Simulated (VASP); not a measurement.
Output of a VASP run:

### OSZICAR
```
       N       E                     dE             d eps       ncg     rms          rms(c)
DAV:   1    -0.214282112481E+02   -0.21428E+02   -0.24988E-03   608   0.857E-01    0.315E-03
DAV:   2    -0.214282115163E+02   -0.26814E-06   -0.63456E-07   632   0.740E-03    0.139E-03
DAV:   3    -0.214282115595E+02   -0.43229E-07   -0.67719E-08   328   0.267E-03    0.748E-04
DAV:   4    -0.214282115231E+02    0.36371E-07   -0.28109E-08   304   0.167E-03
   1 F= -.22164311E+02 E0= -.22164311E+02  d E =-.187136E-10
```

**OUTCAR**
```
------------------------ aborting loop because EDIFF is reached ----------------------------------------
 Edisp (eV)   -0.73610
  FORCE on cell =-STRESS in cart. coord.  units (eV):
  Direction    XX          YY          ZZ          XY          YZ          ZX
  --------------------------------------------------------------------------------------
  Total      -0.14094    -0.14094    -0.02665     0.00000    -0.00000     0.00000
  in kB      -1.06006    -1.06006    -0.20046     0.00000    -0.00000     0.00000
  external pressure =       -0.77 kB  Pullay stress =        0.00 kB
  volume of cell :      213.02
      direct lattice vectors                 reciprocal lattice vectors
     3.653951214  0.000000000  0.000000000     0.273676341  0.158007108  0.000000000
    -1.826975607  3.164414599  0.000000000     0.000000000  0.316014216  0.000000000
     0.000000000  0.000000000 18.422865146     0.000000000  0.000000000  0.054280373
 POSITION                                       TOTAL-FORCE (eV/Angst)
 -----------------------------------------------------------------------------------
      1.82698      1.05480      7.75516         0.000000      0.000000     -0.008972
     -0.00000      2.10961     10.66770         0.000000     -0.000000      0.008972
      0.00000      0.00000      9.21143        -0.000000      0.000000      0.000000
 -----------------------------------------------------------------------------------
    total drift:                                0.000000      0.000000      0.000000
  FREE ENERGIE OF THE ION-ELECTRON SYSTEM (eV)
  ---------------------------------------------------
  free  energy   TOTEN  =       -22.1643109303 eV

  energy  without entropy=      -22.1643109303  energy(sigma->0) =      -22.16431093

 total charge

# of ion       s       p       d       tot
------------------------------------------
    1        1.345   2.415   0.000   3.759
    2        1.345   2.415   0.000   3.759
    3        2.173   6.024   1.438   9.635
--------------------------------------------------
tot          4.862  10.854   1.438  17.154
```
(Selected blocks of OUTCAR.)

**POSCAR**
```
ZrS2 monolayer
1
    3.6539512138     0.0000000000     0.0000000000
   -1.8269756069     3.1644145994     0.0000000000
   -0.0000000000    -0.0000000000    18.4228651457
S Zr
2 1
Direct
  0.6666670000   0.3333330000   0.4209532208
  0.3333330000   0.6666670000   0.5790467792
  0.0000000000   0.0000000000   0.5000000000
```

**Question.** Reconstruct the remaining input files.

**Answer.** One answer among several that fit: the input of the run itself, PBE GGA with D3 dispersion (Becke-Johnson damping), plane waves, VASP's PBE PAW potentials (set 64).

**INCAR**
```
LWAVE  =  F
SIGMA  =  0.05   # width (eV)
LCHARG  =  F
NELMIN  =  4
ENCUT  =  400   # plane-wave cut-off (eV)
LREAL  =  F
PREC  =  Normal
LASPH  =  T   # aspherical one-centre terms
LMAXMIX  =  4   # l cut-off of mixed one-centre charges
SYSTEM  =  ZrS2 monolayer
ISMEAR  =  0   # Gaussian
ALGO  =  Normal
LVHAR  =  T
IVDW  =  12   # D3, Becke-Johnson
NELM  =  100
LORBIT  =  11   # lm-projected
GGA  =  PE
EDIFF  =  1E-6
```

File KPOINTS:
```
Regular mesh
0
Gamma
12 12 1
```

POTCAR, in this order: S Zr_sv (PBE.64 set). Program: vasp_std. Read from the step before: WAVECAR.

The cell is a sheet with vacuum, built from ZrS2 (1T layered).
